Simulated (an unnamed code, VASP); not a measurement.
# Ga2AsP (ordered alloy, x = 0.5, built in the cubic cell of 8 atoms (invented)): VASP beside the unnamed code, part 2 of 2

Aim: how closely do two programs agree when they are given the same cell, functional and k mesh? The cell is generated by rule, not measured, and may not be a known phase. The cell is taken from a series of runs on this material, whose earlier steps may have relaxed, scaled, displaced or heated it; both programs get it as it stands.

VASP 6.6.1 and the unnamed code.

So far: The structure; the unnamed code: relaxation of cell and atoms, r2SCAN, pair 1.

### Step 3. VASP: relaxation of cell and atoms, r2SCAN, pair 1

Level of this step: r2SCAN; plane waves and PAW (P, As, Ga_d); invented cell (VASP).

The same cell, functional, mesh and smearing now go to VASP, with its own data sets.

Lines of VASP's logs that name or quote its potential files are left out.

INCAR reads:

```
SYSTEM = Ga2AsP
PREC = Accurate
ENCUT = 550
EDIFF = 1E-07
NELM = 120
ISMEAR = 0
SIGMA = 0.02
LREAL = .FALSE.
ALGO = Normal
METAGGA = R2SCAN
LASPH = .TRUE.
NBANDS = 24
LORBIT = 11
LWAVE = .FALSE.
LCHARG = .FALSE.
ISIF = 3
IBRION = 2
NSW = 80
EDIFFG = -0.005
GGA_COMPAT = .FALSE.
NELMIN = 4
EFERMI = MIDGAP
LMIXTAU = .TRUE.
KPAR = 2
```

POSCAR reads:

```
Ga2AsP
1.0
    3.9312640000      0.0000000000      0.0000000000
    0.0000000000      3.9312640000      0.0000000000
    0.0000000000      0.0000000000      5.5535280000
P As Ga
1 1 2
Direct
    0.0000000000      0.0000000000      0.0000000000
    0.5000000000      0.5000000000      0.5000000000
    0.0000000000      0.5000000000      0.7584940600
    0.5000000000      0.0000000000      0.2415059400
```

KPOINTS reads:

```
Automatic mesh
0
Gamma
6 6 4
0 0 0
```

PAW data sets: P, As and Ga_d (PBE family, release 64).

Launch:

```sh
> mpirun -np 2 vasp_std
```

Numbers of over 12 decimals in the logs are rounded to 6 here.

Output:

```text
[banner, memory and clock lines left out]
running    2 mpi-ranks, on    1 nodes
 distrk:  each k-point on    1 cores,    2 groups
 distr:  one band on    1 cores,    1 groups

 POSCAR found type information on POSCAR P AsGa
 POSCAR found :  3 types and       4 ions
|                                                                             |
|               ----> ADVICE to this user running VASP <----                  |
|                                                                             |
|     You enforced a specific xc type in the INCAR file but a different       |
|     [... a line on the potential file left out ...]
|     I HOPE YOU KNOW WHAT YOU ARE DOING!                                     |
|                                                                             |

 LDA part: xc-table for (None), standard interpolation
 POSCAR, INCAR and KPOINTS ok, starting setup
 FFT: planning ... GRIDC
 FFT: planning ... GRID_SOFT
 FFT: planning ... GRID
 WAVECAR not read
 entering main loop
       N       E                     dE             d eps       ncg     rms          rms(c)
DAV:   1     0.214408190723E+03    0.21441E+03   -0.18407E+04  1440   0.231E+03
DAV:   2    -0.258790360453E+02   -0.24029E+03   -0.23366E+03  1568   0.498E+02
DAV:   3    -0.521146788242E+02   -0.26236E+02   -0.26030E+02  1800   0.127E+02
DAV:   4    -0.528197133954E+02   -0.70503E+00   -0.70466E+00  1680   0.230E+01
DAV:   5    -0.528341642926E+02   -0.14451E-01   -0.14448E-01  1808   0.294E+00    0.570E+00
DAV:   6    -0.497595097432E+02    0.30747E+01   -0.14130E+00  2016   0.191E+01    0.351E+00
DAV:   7    -0.475602732698E+02    0.21992E+01   -0.63062E-01  1536   0.702E+00    0.189E+00
DAV:   8    -0.487145028673E+02   -0.11542E+01   -0.97722E-01  1504   0.572E+00    0.720E-01
DAV:   9    -0.483240187671E+02    0.39048E+00   -0.91364E-02  1568   0.288E+00    0.530E-01
DAV:  10    -0.484761106444E+02   -0.15209E+00   -0.48578E-02  1504   0.181E+00    0.292E-01
DAV:  11    -0.484318596643E+02    0.44251E-01   -0.14492E-01  1456   0.279E+00    0.830E-02
DAV:  12    -0.484714319544E+02   -0.39572E-01   -0.17324E-02  1544   0.104E+00    0.149E-01
DAV:  13    -0.484589782107E+02    0.12454E-01   -0.29315E-02  1472   0.129E+00    0.164E-01
DAV:  14    -0.484725335021E+02   -0.13555E-01   -0.61096E-03  1544   0.551E-01    0.188E-02
[...]
DAV:  20    -0.484762049273E+02   -0.25253E-06   -0.23391E-06  1800   0.146E-02    0.158E-02
DAV:  21    -0.484762056343E+02   -0.70702E-06   -0.19152E-06  1536   0.102E-02    0.126E-02
DAV:  22    -0.484762067716E+02   -0.11372E-05   -0.47887E-06  1816   0.191E-02    0.357E-03
DAV:  23    -0.484762083150E+02   -0.15434E-05   -0.16049E-06  1544   0.895E-03    0.329E-03
DAV:  24    -0.484762081769E+02    0.13809E-06   -0.56032E-08  1120   0.215E-03    0.368E-03
DAV:  25    -0.484762088119E+02   -0.63503E-06   -0.25774E-08   856   0.168E-03    0.687E-04
DAV:  26    -0.484762095584E+02   -0.74656E-06   -0.15613E-07  1168   0.297E-03    0.135E-03
DAV:  27    -0.484762094732E+02    0.85261E-07   -0.25039E-08   792   0.158E-03
   1 F= -.48476209E+02 E0= -.48476209E+02  d E =-.484762E+02
 curvature:   0.00 expect dE= 0.000E+00 dE for cont linesearch  0.000E+00
 trial: gam= 0.00000 g(F)=  0.710E-04 g(S)=  0.171E-05 ort = 0.000E+00 (trialstep = 0.100E+01)
 search vector abs. value=  0.728E-04
 bond charge predicted
       N       E                     dE             d eps       ncg     rms          rms(c)
DAV:   1    -0.484762265224E+02   -0.16964E-04   -0.13122E-02  1584   0.745E-01    0.246E-02
DAV:   2    -0.484762616633E+02   -0.35141E-04   -0.32555E-04  1904   0.159E-01    0.116E-02
DAV:   3    -0.484762613535E+02    0.30977E-06   -0.21239E-05  1832   0.424E-02    0.504E-03
DAV:   4    -0.484762607911E+02    0.56242E-06   -0.62279E-06  1640   0.223E-02    0.123E-03
DAV:   5    -0.484762625541E+02   -0.17630E-05   -0.28289E-06  1536   0.139E-02    0.747E-04
DAV:   6    -0.484762629991E+02   -0.44501E-06   -0.14147E-07  1352   0.297E-03    0.545E-04
DAV:   7    -0.484762633418E+02   -0.34270E-06   -0.67119E-08  1032   0.215E-03    0.206E-04
DAV:   8    -0.484762635359E+02   -0.19413E-06   -0.60134E-08  1008   0.214E-03    0.675E-05
DAV:   9    -0.484762635692E+02   -0.33254E-07   -0.67933E-09   824   0.931E-04
   2 F= -.48476264E+02 E0= -.48476264E+02  d E =-.540960E-04
 trial-energy change:   -0.000054  1 .order   -0.000046   -0.000073   -0.000019
 step:   1.1641(harm=  1.3426)  dis= 0.00152  next Energy=   -48.476265 (dE=-0.557E-04)
 bond charge predicted
       N       E                     dE             d eps       ncg     rms          rms(c)
DAV:   1    -0.484762647806E+02   -0.12446E-05   -0.35343E-04  1592   0.122E-01    0.406E-03
DAV:   2    -0.484762654238E+02   -0.64326E-06   -0.88930E-06  1912   0.262E-02    0.191E-03
DAV:   3    -0.484762652061E+02    0.21770E-06   -0.52397E-07  1584   0.703E-03    0.803E-04
DAV:   4    -0.484762651465E+02    0.59660E-07   -0.16531E-07  1080   0.370E-03
   3 F= -.48476265E+02 E0= -.48476265E+02  d E =-.556733E-04
 curvature:  -0.49 expect dE=-0.154E-05 dE for cont linesearch -0.614E-06
 trial: gam=-0.08818 g(F)=  0.158E-05 g(S)=  0.156E-05 ort = 0.956E-05 (trialstep = 0.103E+01)
 search vector abs. value=  0.202E-05
 reached required accuracy - stopping structural energy minimisation
```

Parts of OUTCAR (step 3):

```text
ion  position               nearest neighbor table
   1  0.000  0.000  0.000-   3 2.38   4 2.38   3 2.38   4 2.38
   2  0.500  0.500  0.500-   3 2.43   4 2.43   4 2.43   3 2.43
   3  0.000  0.500  0.758-   1 2.38   1 2.38   2 2.43   2 2.43
   4  0.500  0.000  0.242-   1 2.38   1 2.38   2 2.43   2 2.43

  LATTYP: Found a simple tetragonal cell.
 ALAT       =     3.9312640000
 C/A-ratio  =     1.4126570996

 Subroutine GETGRP returns: Found  8 space group operations
 (whereof  8 operations were pure point group operations)

The static configuration has the point symmetry D_2d.

 Found     30 irreducible k-points:

   k-points           NKPTS =     30   k-points in BZ     NKDIM =     30   number of bands    NBANDS=     24

   dimension x,y,z NGX =    30 NGY =   30 NGZ =   42
   dimension x,y,z NGXF=    60 NGYF=   60 NGZF=   84

   ENCUT  =  550.0 eV  40.42 Ry    6.36 a.u.   7.52  7.52 10.62*2*pi/ulx,y,z

   NELECT =      36.0000    total number of electrons

 k-points in reciprocal lattice and weights: Automatic mesh
   0.00000000  0.00000000  0.00000000       0.007
   0.16666667  0.00000000  0.00000000       0.028
   0.33333333  0.00000000  0.00000000       0.028
   0.50000000  0.00000000  0.00000000       0.014
   0.16666667  0.16666667  0.00000000       0.028
   0.33333333  0.16666667  0.00000000       0.056
   0.50000000  0.16666667  0.00000000       0.028
   0.33333333  0.33333333  0.00000000       0.028
   0.50000000  0.33333333  0.00000000       0.028
[...]
0.50000000  0.33333333  0.50000000       0.028
   0.50000000  0.50000000  0.50000000       0.007

 average (electrostatic) potential at core
       1 -87.1022       2 -54.3673       3 -70.7730       4 -70.7730

 E-fermi :   4.8257

 k-point     1 :       0.0000    0.0000    0.0000
  band No.  band energies     occupation
    ...
     14       1.2123      2.00000
     15       1.2123      2.00000
     16       4.0232      2.00000
     17       4.0533      2.00000
     18       4.0533      2.00000
     19       5.5980      0.00000
     20       5.9121      0.00000
     21       5.9934      0.00000
     22       8.1422      0.00000
     23       8.1422      0.00000
    ...

 k-point     2 :       0.1667    0.0000    0.0000
  band No.  band energies     occupation
    ...
     14       0.4036      2.00000
     15       1.4082      2.00000
     16       2.2251      2.00000
     17       3.3360      2.00000
     18       3.9385      2.00000
     19       6.0913      0.00000
     20       6.7499      0.00000
     21       7.5702      0.00000
     22       8.2982      0.00000
     23       8.3674      0.00000
    ...

 k-point     3 :       0.3333    0.0000    0.0000
  band No.  band energies     occupation
    ...
     14      -0.1928      2.00000
     15       0.1318      2.00000
     16       1.8946      2.00000
     17       1.9428      2.00000
     18       3.5370      2.00000
     19       6.6281      0.00000
     20       7.3784      0.00000
     21       9.0372      0.00000
     22       9.0376      0.00000
     23       9.9998      0.00000
    ...

  Total       -0.0071887     -0.0071887     -0.0050969      0.0000000      0.0000000      0.0000000
  in kB       -0.1341628     -0.1341628     -0.0951229      0.0000000      0.0000000      0.0000000
  external PRESSURE =      -0.1211495 kB  Pullay stress =       0.0000000 kB

  energy-cutoff  :      550.00
  volume of cell :       85.85
      direct lattice vectors                 reciprocal lattice vectors
     3.931368561  0.000000000  0.000000000     0.254364348  0.000000000  0.000000000
     0.000000000  3.931368561  0.000000000     0.000000000  0.254364348  0.000000000
    -0.000000000  0.000000000  5.554433664     0.000000000  0.000000000  0.180036357

 POSITION                                       TOTAL-FORCE (eV/Angst)
 -----------------------------------------------------------------------------------
      0.00000      0.00000      0.00000        -0.000000      0.000000      0.000000
      1.96568      1.96568      2.77722        -0.000000     -0.000000      0.000000
     -0.00000      1.96568      4.21453        -0.000000      0.000000      0.004049
      1.96568      0.00000      1.33990         0.000000     -0.000000     -0.004049
 -----------------------------------------------------------------------------------
    total drift:                                0.000000     -0.000000      0.000000

  FREE ENERGIE OF THE ION-ELECTRON SYSTEM (eV)
  ---------------------------------------------------
  free  energy   TOTEN  =       -48.4762651465 eV

  energy  without entropy=      -48.4762651465  energy(sigma->0) =      -48.47626515

 reached required accuracy - stopping structural energy minimisation

 total charge
# of ion       s       p       d       tot
------------------------------------------
    1        1.011   1.521   0.000   2.532
    2        1.200   1.659   0.033   2.892
    3        0.838   0.817  10.008  11.662
    4        0.838   0.817  10.008  11.662
--------------------------------------------------
tot          3.886   4.815  20.048  28.749

[... 3 further parts left out ...]
```

The gap is read on the k-mesh alone, so it is an upper bound where the band edges lie off the mesh. The PAW data sets were made with PBE, which is usual practice but a small mismatch for other functionals. The run keeps the 8 symmetry operations of its start, so it cannot find a distortion of lower symmetry.

### Step 4. Comparison

Known differences besides the potentials themselves: VASP keeps PBE cores, the unnamed code makes them for the functional; the data sets hold 46 valence electrons in the unnamed code (on its PAW soft_1 files) and 36 in VASP; the cutoff is 500 eV in the unnamed code and 550 eV in VASP; the unnamed code adds a Pulay correction to the stress that steers its cell, VASP none. Total energies have different zeros and are not compared.

Compared:

| quantity | unnamed code | VASP | difference |
| --- | --- | --- | --- |
| volume (Å³) | 85.83 | 85.85 | -0.02 % |
| edge a after relaxation, in the typed setting (Å) | 3.931 | 3.931 | +0.00 % |
| edge c after relaxation, in the typed setting (Å) | 5.553 | 5.554 | -0.02 % |

### Step 5. VASP: relaxation of cell and atoms, r2SCAN, pair 2

The relaxed volume is the usual yardstick between codes: in a stiff, nearly cubic crystal its relative difference is about their pressure difference at one cell divided by the bulk modulus.

INCAR, as its differences from that of step 3:

```diff
@@ -6,3 +6,3 @@
 ISMEAR = 0
-SIGMA = 0.02
+SIGMA = 0.1
 LREAL = .FALSE.
```

POSCAR reads:

```
Ga2AsP
1.0
    3.9258570000      0.0000000000      0.0000000000
    0.0000000000      3.9258570000      0.0000000000
    0.0000000000      0.0000000000      5.5520000000
P As Ga
1 1 2
Direct
    0.0000000000      0.0000000000      0.0000000000
    0.5000001274      0.5000001274      0.5000000000
    0.0000000000      0.5000001274      0.7500000000
    0.5000001274      0.0000000000      0.2500000000
```

KPOINTS is that of step 3.

Launch:

```sh
> mpirun -np 2 vasp_std
```

Output:

```text
[banner, memory and clock lines left out]
running    2 mpi-ranks, on    1 nodes
[...]
[... a notice as in an earlier step ...]

 LDA part: xc-table for (None), standard interpolation
 POSCAR, INCAR and KPOINTS ok, starting setup
[...]
entering main loop
       N       E                     dE             d eps       ncg     rms          rms(c)
DAV:   1     0.210832581918E+03    0.21083E+03   -0.18296E+04  1440   0.229E+03
DAV:   2    -0.262262076908E+02   -0.23706E+03   -0.23097E+03  1592   0.490E+02
DAV:   3    -0.520896208225E+02   -0.25863E+02   -0.25705E+02  1808   0.126E+02
DAV:   4    -0.527760971127E+02   -0.68648E+00   -0.68593E+00  1672   0.226E+01
[...]
DAV:  22    -0.484403938248E+02   -0.10697E-05   -0.28789E-06  1472   0.132E-02    0.773E-03
DAV:  23    -0.484403966381E+02   -0.28133E-05   -0.18978E-06  1520   0.102E-02    0.183E-03
DAV:  24    -0.484403965431E+02    0.94979E-07   -0.71606E-08  1072   0.243E-03
   1 F= -.48440397E+02 E0= -.48440397E+02  d E =-.484404E+02
[... from here on, the cycles between the ionic steps are left out ...]
   2 F= -.48473046E+02 E0= -.48473046E+02  d E =-.326493E-01
   3 F= -.48474604E+02 E0= -.48474604E+02  d E =-.342079E-01
   4 F= -.48474624E+02 E0= -.48474624E+02  d E =-.342278E-01
   5 F= -.48475825E+02 E0= -.48475825E+02  d E =-.120052E-02
   6 F= -.48476226E+02 E0= -.48476226E+02  d E =-.160206E-02
   7 F= -.48476213E+02 E0= -.48476213E+02  d E =-.158878E-02
[...]
reached required accuracy - stopping structural energy minimisation
```

Hardware: 2 MPI ranks of Intel Xeon 6975P-C (Granite Rapids), shared host.

From OUTCAR (step 5):

```text
  Total       -0.0097065     -0.0097065      0.0072459      0.0000000      0.0000000      0.0000000
  in kB       -0.1811577     -0.1811577      0.1352337      0.0000000      0.0000000      0.0000000
  external PRESSURE =      -0.0756939 kB  Pullay stress =       0.0000000 kB

 POSITION                                       TOTAL-FORCE (eV/Angst)
 -----------------------------------------------------------------------------------
      0.00000      0.00000      0.00000         0.000000      0.000000      0.000000
      1.96594      1.96594      2.77644         0.000000      0.000000      0.000000
      0.00000      1.96594      4.21389         0.000000      0.000000     -0.004104
      1.96594      0.00000      1.33899        -0.000000      0.000000      0.004104
 -----------------------------------------------------------------------------------
    total drift:                               -0.000230     -0.000230      0.000000

  FREE ENERGIE OF THE ION-ELECTRON SYSTEM (eV)
  ---------------------------------------------------
  free  energy   TOTEN  =       -48.4762131081 eV

  energy  without entropy=      -48.4762131081  energy(sigma->0) =      -48.47621311

[... 2 parts as in an earlier step ...]

[... 2 further parts left out ...]
[key lines of the parts left out:]
E-fermi :   4.8250
```

### Step 6. The unnamed code: relaxation of cell and atoms, r2SCAN, pair 2

The same cell, functional, mesh and smearing now go to the unnamed code, which takes its cutoff from its data sets.

The cell is taken from a series of runs on this material, whose earlier steps may have relaxed, scaled, displaced or heated it; both programs get it as it stands.

input.yaml reads:

```yaml
crystal:
  lattice:
    - [3.925857, 0.0, 0.0]
    - [0.0, 3.925857, 0.0]
    - [0.0, 0.0, 5.552]
  atoms:
    - { symbol: P, position: [0.0, 0.0, 0.0] }
    - { symbol: As, position: [0.5, 0.5, 0.5] }
    - { symbol: Ga, position: [0.0, 0.5, 0.75] }
    - { symbol: Ga, position: [0.5, 0.0, 0.25] }
kpoints:
  mp_grid: { grid: [6, 6, 4] }
hamiltonian:
  xc: r2scan
  pseudopotentials: { kind: paw, paw: { folder: soft_1 } }
scf:
  occupations: { method: gaussian, width: 0.1 }
output:
  forces: true
  stress: true
  eigenvalues: true
relax:
  adjacent_minimum: "off"
  f_tol: 0.05
  max_steps: 80
  cell: { stress_tol: 0.5 }
```

Launch:

```sh
> dft run input.yaml --threads 4 --pin off --max-ram 16384MiB --backend cpu --events-out ev --progress --plain --runs-dir out
```

Output:

```text
[...]
Crystal: 4 atoms, lattice volume = 85.569 Å³
Basis set: ecut = 500 eV, 2173 PW (Γ), exchange–correlation on 120×120×180 points (64 copies of the dense FFT grid, shifted against one another)
Bands: 28, of which v1, the nominal top of the filled ones, is band 23 counted from 1 (22 counted from 0)
Symmetry: 8 space group operations
[...]
--- Relaxed structure (3 steps of the walk, 3 accepted, 1 SCFs on fresh bases) ---
[...]
cell:  # Å, volume = 85.8289 Å³
    - [3.931264, 0.0, 0]
    - [0.0, 3.931264, 0.0]
    - [0, 0.0, 5.553528]
  atoms:
    - { symbol: P, position: [0, 0.0, 0.0] }
    - { symbol: As, position: [0.500000, 0.500000, 0.500000] }
    - { symbol: Ga, position: [0, 0.500000, 0.758494] }
    - { symbol: Ga, position: [0.500000, 0.0, 0.241506] }
[key lines of the parts left out:]
SCF converged after 3 iterations
Free energy (F): -13206.221216 eV
Fermi energy:    8.080121 eV
P = ⅓ Tr σ = -0.0215 GPa (-0.215 kbar)
```

Elapsed: 19 s, on 4 threads of Arm Neoverse V1, shared host; peak memory 0.55 GiB.

### Step 7. Side by side

What differs besides the data sets and the points named for the pairs above, as far as they apply: the data sets hold 46 valence electrons in the unnamed code (on its PAW soft_1 files) and 36 in VASP. Total energies have different zeros and are not compared.

The two programs side by side:

| quantity | unnamed code | VASP | difference |
| --- | --- | --- | --- |
| volume (Å³) | 85.83 | 85.85 | -0.02 % |
| edge a after relaxation, in the typed setting (Å) | 3.931 | 3.932 | -0.02 % |
| edge c after relaxation, in the typed setting (Å) | 5.553 | 5.553 | +0.01 % |

### Step 8. What came out

```yaml
difference_in_volume_relaxation_of_cell_and_atoms_r2scan_pair_1: -0.022 %
difference_in_volume_relaxation_of_cell_and_atoms_r2scan_pair_2: -0.019 %
```

The difference in volume is -0.022 % (relaxation of cell and atoms, r2SCAN, pair 1), within the 1.2 % picked in this series as the mark of a large difference, as far as the stopping tolerances let one tell. The data sets hold unlike numbers of valence electrons (46 in the unnamed code and 36 in VASP), so part of the differences may come from the potentials. Such differences can come from data sets, numerical settings and the points named under the comparisons, not from the functional's error against experiment.

[Lines on the potential files, build, host, timing and source positions are cut from VASP's logs without a mark.]

[Logs are printed without paths, hosts, clocks, repeated set-up lines and the standing remarks that a program may print on its own settings, such as how far it seeks lower states.]

[Hosts, paths, dates, database ids (printed as entryN), source tags and the programs' standing remarks are cut or masked in the printed files.]

[VASP runs that did not converge can be left out without a line of their own.]
